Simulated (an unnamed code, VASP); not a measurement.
# Te2W (2H-WTe2 bilayer, 2H (AA')): VASP beside the unnamed code, part 2 of 2

One calculation is typed for both programs; each brings its own data sets. How far apart do they land? Of the first pair: The structure shown is the start of the unnamed-code relaxation below; VASP solves that cell, so the two are compared at the walk's first step.

VASP 6.6.1 and the unnamed code.

So far: The starting structure; the unnamed code: relaxation, PBE with D3(BJ).

**3. VASP: single point, PBE with D3(BJ), start cell, pair 1**

Level of this step: PBE with D3(BJ), no spin polarisation; plane waves and PAW (Te, W) (VASP).

The same cell, functional, mesh and smearing now go to VASP, with its own data sets.

Lines of VASP's logs that name or quote its potential files are left out.

INCAR reads:

```
SYSTEM = Te2W
PREC = Accurate
ENCUT = 520
EDIFF = 1E-06
NELM = 120
ISMEAR = -1
SIGMA = 0.05
LREAL = .FALSE.
ALGO = Normal
GGA = PE
IVDW = 12
NBANDS = 24
LASPH = .TRUE.
LORBIT = 11
LWAVE = .FALSE.
LCHARG = .FALSE.
ISIF = 2
LDIPOL = .TRUE.
IDIPOL = 3
DIPOL = 0.5 0.5 0.5
LVHAR = .TRUE.
GGA_COMPAT = .FALSE.
EFERMI = MIDGAP
NELMDL = -8
KPAR = 2
```

POSCAR reads:

```
Te2W
1.0
    3.5500000000      0.0000000000      0.0000000000
   -1.7750000000      3.0743900000      0.0000000000
    0.0000000000      0.0000000000     53.5672640000
Te W
4 2
Direct
    0.3333332791      0.6666665582      0.3948306936
    0.3333332791      0.6666665582      0.4691976055
    0.0000000000      0.0000000000      0.5308023945
    0.0000000000      0.0000000000      0.6051693064
    0.0000000000      0.0000000000      0.4320141495
    0.3333332791      0.6666665582      0.5679858505
```

KPOINTS reads:

```
Automatic mesh
0
Gamma
12 12 1
0 0 0
```

PAW data sets: Te and W (PBE family, release 64).

Run with:

```console
$ mpirun -np 2 vasp_std
```

Numbers of over 12 decimals in the logs are rounded to 6 here.

The log of the run:

```text
[banner, memory and clock lines left out]
running    2 mpi-ranks, on    1 nodes
 distrk:  each k-point on    1 cores,    2 groups
 distr:  one band on    1 cores,    1 groups

 POSCAR found type information on POSCAR TeW
 POSCAR found :  2 types and       6 ions
 LDA part: xc-table for (Slater+PW92), standard interpolation
|                                                                             |
|           W    W    AA    RRRRR   N    N  II  N    N   GGGG   !!!           |
|           W    W   A  A   R    R  NN   N  II  NN   N  G    G  !!!           |
|           W    W  A    A  R    R  N N  N  II  N N  N  G       !!!           |
|           W WW W  AAAAAA  RRRRR   N  N N  II  N  N N  G  GGG   !            |
|           WW  WW  A    A  R   R   N   NN  II  N   NN  G    G                |
|           W    W  A    A  R    R  N    N  II  N    N   GGGG   !!!           |
|                                                                             |
|     One of the lattice vectors is very long (>50 A), but AMIN is rather     |
|     large. This can spoil convergence since charge sloshing might occur     |
|     along the long lattice vector. If problems with convergence are         |
|     observed, try to decrease AMIN to a smaller value (e.g. 0.01).          |
|     Note: This warning only applies if the self-consistency cycle is        |
|     used.                                                                   |
|                                                                             |

 POSCAR, INCAR and KPOINTS ok, starting setup
 FFT: planning ... GRIDC
 FFT: planning ... GRID_SOFT
 FFT: planning ... GRID
 WAVECAR not read
 entering main loop
       N       E                     dE             d eps       ncg     rms          rms(c)
DAV:   1     0.243119111060E+03    0.24312E+03   -0.10698E+04   936   0.104E+03
DAV:   2    -0.593405786817E+01   -0.24905E+03   -0.23874E+03  1464   0.174E+02
DAV:   3    -0.384720412236E+02   -0.32538E+02   -0.32094E+02  1184   0.717E+01
DAV:   4    -0.400191063292E+02   -0.15471E+01   -0.15373E+01  1472   0.183E+01
DAV:   5    -0.400516647658E+02   -0.32558E-01   -0.32462E-01  1312   0.295E+00
DAV:   6    -0.400528242027E+02   -0.11594E-02   -0.11583E-02  1512   0.454E-01
DAV:   7    -0.400528543419E+02   -0.30139E-04   -0.30129E-04  1336   0.789E-02
DAV:   8    -0.400528554404E+02   -0.10985E-05   -0.10982E-05  1368   0.123E-02    0.224E+01
DAV:   9    -0.388613508137E+02    0.11915E+01   -0.10439E+01  1320   0.130E+01    0.108E+01
DAV:  10    -0.388879397941E+02   -0.26589E-01   -0.12869E+01  1272   0.145E+01    0.790E+00
DAV:  11    -0.381947216286E+02    0.69322E+00   -0.20858E+00  1248   0.682E+00    0.193E+00
DAV:  12    -0.381672516181E+02    0.27470E-01   -0.50241E-01  1288   0.283E+00    0.849E-01
DAV:  13    -0.381622056971E+02    0.50459E-02   -0.44015E-02  1272   0.106E+00    0.341E-01
DAV:  14    -0.381618824131E+02    0.32328E-03   -0.16189E-03  1256   0.225E-01    0.185E-01
[...]
DAV:  22    -0.381615745899E+02   -0.32038E-04   -0.70522E-07   768   0.356E-03    0.499E-03
DAV:  23    -0.381616018066E+02   -0.27217E-04   -0.77757E-07   832   0.318E-03    0.275E-03
DAV:  24    -0.381616135532E+02   -0.11747E-04   -0.17306E-07   688   0.182E-03    0.151E-03
DAV:  25    -0.381616210316E+02   -0.74784E-05   -0.24166E-07   776   0.130E-03    0.796E-04
DAV:  26    -0.381616247724E+02   -0.37408E-05   -0.77639E-08   664   0.128E-03    0.781E-04
DAV:  27    -0.381616271231E+02   -0.23507E-05   -0.66292E-08   648   0.900E-04    0.660E-04
DAV:  28    -0.381616285801E+02   -0.14570E-05   -0.32892E-08   640   0.669E-04    0.554E-04
DAV:  29    -0.381616290530E+02   -0.47286E-06   -0.95653E-09   600   0.362E-04
   1 F= -.40748016E+02 E0= -.40747982E+02  d E =-.682710E-04
```

From OUTCAR (step 3):

```text
ion  position               nearest neighbor table
   1  0.333  0.667  0.395-   5 2.86   5 2.86   5 2.86
   2  0.333  0.667  0.469-   5 2.86   5 2.86   5 2.86
   3  0.000  0.000  0.531-   6 2.86   6 2.86   6 2.86
   4  0.000  0.000  0.605-   6 2.86   6 2.86   6 2.86
   5  0.000  0.000  0.432-   1 2.86   2 2.86   1 2.86   1 2.86   2 2.86   2 2.86
   6  0.333  0.667  0.568-   4 2.86   3 2.86   4 2.86   4 2.86   3 2.86   3 2.86

  LATTYP: Found a hexagonal cell.
 ALAT       =     3.5500000000
 C/A-ratio  =    15.0893701408

 Subroutine GETGRP returns: Found 12 space group operations
 (whereof  6 operations were pure point group operations)

The static configuration has the point symmetry C_3v.
 The point group associated with its full space group is D_3d.

 Found     19 irreducible k-points:

   k-points           NKPTS =     19   k-points in BZ     NKDIM =     19   number of bands    NBANDS=     24

   dimension x,y,z NGX =    28 NGY =   28 NGZ =  400
   dimension x,y,z NGXF=    56 NGYF=   56 NGZF=  800

   ENCUT  =  520.0 eV  38.22 Ry    6.18 a.u.   6.60  6.60 99.60*2*pi/ulx,y,z

   NELECT =      36.0000    total number of electrons

 k-points in reciprocal lattice and weights: Automatic mesh
   0.00000000  0.00000000  0.00000000       0.007
   0.08333333  0.00000000  0.00000000       0.042
   0.16666667  0.00000000  0.00000000       0.042
   0.25000000  0.00000000  0.00000000       0.042
   0.33333333  0.00000000  0.00000000       0.042
   0.41666667  0.00000000  0.00000000       0.042
   0.50000000  0.00000000  0.00000000       0.021
   0.08333333  0.08333333  0.00000000       0.042
   0.16666667  0.08333333  0.00000000       0.083
[...]
0.33333333  0.25000000  0.00000000       0.083
   0.33333333  0.33333333  0.00000000       0.014

 dipolmoment           0.000000      0.000000      0.000000 electrons x Angstroem

 average (electrostatic) potential at core
       1 -95.8205       2 -95.8419       3 -95.8419       4 -95.8204       5 -47.4329
       6 -47.4329

 E-fermi :  -1.0901

 k-point     1 :       0.0000    0.0000    0.0000
  band No.  band energies     occupation
    ...
     14      -1.9870      2.00000
     15      -1.9870      2.00000
     16      -1.9628      2.00000
     17      -1.9628      2.00000
     18      -1.8533      2.00000
     19       1.2856      0.00000
     20       1.2857      0.00000
     21       1.4145      0.00000
     22       1.4145      0.00000
     23       1.4393      0.00000
    ...

 k-point     2 :       0.0833    0.0000    0.0000
  band No.  band energies     occupation
    ...
     14      -2.1426      2.00000
     15      -2.1266      2.00000
     16      -2.0972      2.00000
     17      -2.0798      2.00000
     18      -1.8356      2.00000
     19       0.8712      0.00000
     20       0.9178      0.00000
     21       0.9728      0.00000
     22       1.0506      0.00000
     23       1.1600      0.00000
    ...

 k-point     3 :       0.1667    0.0000    0.0000
  band No.  band energies     occupation
    ...
     14      -2.4278      2.00000
     15      -2.4151      2.00000
     16      -2.3933      2.00000
     17      -2.3655      2.00000
     18      -2.0562      2.00000
     19       0.0277      0.00000
     20       0.1969      0.00000
     21       0.5291      0.00000
     22       0.6551      0.00000
     23       0.7731      0.00000
    ...

 Edisp (eV)   -2.58639

  Total      -8.02841    -8.02840   -17.60270    -0.00000     0.00000    -0.00000
  in kB     -22.00154   -22.00154   -48.23953    -0.00000     0.00000    -0.00000
  external pressure =      -30.75 kB  Pullay stress =        0.00 kB

  energy-cutoff  :      520.00
  volume of cell :      584.64
      direct lattice vectors                 reciprocal lattice vectors
     3.550000000  0.000000000  0.000000000     0.281690141  0.162633888  0.000000000
    -1.775000000  3.074390000  0.000000000     0.000000000  0.325267777  0.000000000
     0.000000000  0.000000000 53.567264000     0.000000000  0.000000000  0.018668118

 POSITION                                       TOTAL-FORCE (eV/Angst)
 -----------------------------------------------------------------------------------
      0.00000      2.04959     21.15000         0.000000     -0.000000      2.180575
      0.00000      2.04959     25.13363         0.000000      0.000000     -2.073862
      0.00000      0.00000     28.43363        -0.000000     -0.000000      2.073862
      0.00000      0.00000     32.41726        -0.000000     -0.000000     -2.180575
      0.00000      0.00000     23.14182        -0.000000     -0.000000     -0.020836
      0.00000      2.04959     30.42545         0.000000      0.000000      0.020836
 -----------------------------------------------------------------------------------
    total drift:                               -0.000000      0.000211      0.000010

  FREE ENERGIE OF THE ION-ELECTRON SYSTEM (eV)
  ---------------------------------------------------
  free  energy   TOTEN  =       -40.7480161727 eV

  energy  without entropy=      -40.7479479017  energy(sigma->0) =      -40.74798204

 vacuum level on the upper side and lower side of the slab         3.000         3.000

 total charge
# of ion       s       p       d       tot
------------------------------------------
    1        1.384   1.928   0.050   3.362
    2        1.387   1.920   0.053   3.361
    3        1.387   1.920   0.053   3.361
    4        1.384   1.928   0.050   3.362
    5        0.463   0.423   3.921   4.808
    6        0.463   0.423   3.921   4.808
--------------------------------------------------
tot          6.470   8.543   8.049  23.062

[... 3 further parts left out ...]
```

This run has no spin polarisation, so a moment on W, if there is one, isn't seen. The data set W keeps the semicore shell frozen, which is cheaper and a little less accurate.

**4. Side by side**

Known differences besides the potentials themselves: the unnamed code cuts the interaction across the vacuum, VASP repeats the sheet with a dipole correction (LDIPOL); the data sets hold 92 valence electrons in the unnamed code (on its default PAW (the set named soft_2) files) and 36 in VASP; the cutoff is 420 eV in the unnamed code and 520 eV in VASP. Total energies have different zeros and are not compared.

Forces (eV/Å; atoms numbered as in POSCAR):

```
atom       unnamed x, y, z          VASP x, y, z
 Te1   0.000, 0.000, 2.106   0.000, 0.000, 2.181
 Te2  0.000, 0.000, -2.003  0.000, 0.000, -2.074
 Te3   0.000, 0.000, 2.003   0.000, 0.000, 2.074
 Te4  0.000, 0.000, -2.106  0.000, 0.000, -2.181
  W5  0.000, 0.000, -0.020  0.000, 0.000, -0.021
  W6   0.000, 0.000, 0.020   0.000, 0.000, 0.021
```

The forces differ by 34 meV/Å r.m.s., which is 3.4 % of the r.m.s. force of 1.003 eV/Å (both taken over all components). Where the cell holds vacuum, a pressure given here is an average over it and none of the material.

**5. The unnamed code: relaxation, PBE with D3(BJ)**

This run makes the geometry at which the two programs are then compared.

The structure compared here is the end of the unnamed-code relaxation.

This is the run of step 2 again, met here at its other cell.

**6. VASP: single point, PBE with D3(BJ), relaxed cell, pair 2**

The same cell, functional, mesh and smearing now go to VASP, with its own data sets.

INCAR is that of step 3.

POSCAR reads:

```
Te2W
1.0
    3.5047552836      0.0000000000      0.0000000000
   -1.7523776418      3.0352071096      0.0000000000
    0.0000000000      0.0000000000     53.5672636854
Te W
4 2
Direct
    0.3333333333      0.6666666667      0.4018417089
    0.3333333333      0.6666666667      0.4699786816
    0.0000000000      0.0000000000      0.5300213184
    0.0000000000      0.0000000000      0.5981582911
    0.0000000000      0.0000000000      0.4358964329
    0.3333333333      0.6666666667      0.5641035671
```

KPOINTS is that of step 3.

Run with:

```console
$ mpirun -np 2 vasp_std
```

The log of the run:

```text
[banner, memory and clock lines left out]
running    2 mpi-ranks, on    1 nodes
[...]
LDA part: xc-table for (Slater+PW92), standard interpolation
 [... a notice as in an earlier step ...]

 POSCAR, INCAR and KPOINTS ok, starting setup
[...]
entering main loop
       N       E                     dE             d eps       ncg     rms          rms(c)
DAV:   1     0.259539289273E+03    0.25954E+03   -0.10811E+04   920   0.105E+03
DAV:   2    -0.396450715145E+01   -0.26350E+03   -0.25305E+03  1448   0.178E+02
DAV:   3    -0.386748722918E+02   -0.34710E+02   -0.34230E+02  1160   0.749E+01
DAV:   4    -0.402995783220E+02   -0.16247E+01   -0.16136E+01  1480   0.193E+01
[...]
DAV:  26    -0.388883254063E+02   -0.21043E-05   -0.36538E-08   632   0.680E-04    0.584E-04
DAV:  27    -0.388883284891E+02   -0.30829E-05   -0.75240E-08   656   0.753E-04    0.178E-04
DAV:  28    -0.388883288545E+02   -0.36540E-06   -0.96390E-09   568   0.399E-04
   1 F= -.41681915E+02 E0= -.41681913E+02  d E =-.422139E-05
```

Hardware: 2 MPI ranks of AMD EPYC 9R45 (Zen 5), shared host.

OUTCAR, selected parts (step 6):

```text
 Edisp (eV)   -2.79359

  Total      -0.44942    -0.44942    -0.54363    -0.00000     0.00000     0.00000
  in kB      -1.26363    -1.26363    -1.52851    -0.00000     0.00000     0.00000
  external pressure =       -1.35 kB  Pullay stress =        0.00 kB

 POSITION                                       TOTAL-FORCE (eV/Angst)
 -----------------------------------------------------------------------------------
     -0.00000      2.02347     21.52556        -0.000000      0.000000      0.070230
     -0.00000      2.02347     25.17547        -0.000000      0.000000     -0.067205
      0.00000      0.00000     28.39179         0.000000     -0.000000      0.067205
      0.00000      0.00000     32.04170         0.000000      0.000000     -0.070230
      0.00000      0.00000     23.34978         0.000000     -0.000000     -0.000270
     -0.00000      2.02347     30.21748        -0.000000      0.000000      0.000270
 -----------------------------------------------------------------------------------
    total drift:                                0.000000     -0.000000      0.000026

  FREE ENERGIE OF THE ION-ELECTRON SYSTEM (eV)
  ---------------------------------------------------
  free  energy   TOTEN  =       -41.6819149512 eV

  energy  without entropy=      -41.6819107298  energy(sigma->0) =      -41.68191284

[... 1 part as in an earlier step ...]

[... 2 further parts left out ...]
[key lines of the parts left out:]
E-fermi :  -0.9927
```

**7. Side by side**

What differs besides the data sets and the points named for the pairs above, as far as they apply: the data sets hold 92 valence electrons in the unnamed code (on its default PAW (the set named soft_2) files) and 36 in VASP. Total energies have different zeros and are not compared.

Both answers:

```
              quantity  unnamed  VASP  difference
gap on the k mesh (eV)   1.049  1.045      +0.004
```

Forces (eV/Å; atoms numbered as in POSCAR):

```
atom       unnamed x, y, z          VASP x, y, z
 Te1  0.000, 0.000, -0.001   0.000, 0.000, 0.070
 Te2   0.000, 0.000, 0.000  0.000, 0.000, -0.067
 Te3   0.000, 0.000, 0.000   0.000, 0.000, 0.067
 Te4   0.000, 0.000, 0.001  0.000, 0.000, -0.070
  W5   0.000, 0.000, 0.000   0.000, 0.000, 0.000
  W6   0.000, 0.000, 0.000   0.000, 0.000, 0.000
```

The forces differ by 33 meV/Å r.m.s., where the r.m.s. force is 0.000 eV/Å in the unnamed code and 0.032 eV/Å in VASP: the atoms lie near their places of rest in the unnamed code, so a percentage would say little (all taken over all components). A gap on the mesh is an upper bound, since the band edges may lie between its points; neither run holds spin-orbit coupling, which can move the band edges of a compound of W. Where the cell holds vacuum, a pressure given here is an average over it and none of the material.

**8. What came out**

```json
{
 "r.m.s. force difference (single point, PBE with D3(BJ), start cell, pair 1)": "3.4 % of the r.m.s. force",
 "r.m.s. force difference (single point, PBE with D3(BJ), relaxed cell, pair 2)": "33 meV/Å"
}
```

In words: The r.m.s. force difference is 33 meV/Å (single point, PBE with D3(BJ), relaxed cell, pair 2), beyond the 12 meV/Å picked in this series as the mark of a large difference. The data sets hold unlike numbers of valence electrons (92 in the unnamed code and 36 in VASP), so part of the differences may come from the potentials. What causes the difference of the single point, PBE with D3(BJ), start cell, pair 1 pair stays open here. What causes the difference of the single point, PBE with D3(BJ), relaxed cell, pair 2 pair stays open here. Such differences can come from data sets, numerical settings and the points named under the comparisons, not from the functional's error against experiment.

[Lines on the potential files, build, host, timing and source positions are cut from VASP's logs without a mark.]

[Logs are printed without paths, hosts, clocks, repeated set-up lines and the standing remarks that a program may print on its own settings, such as how far it seeks lower states.]

[Hosts, paths, dates, database ids (printed as entryN), source tags and the programs' standing remarks are cut or masked in the printed files.]

[VASP runs that did not converge can be left out without a line of their own.]
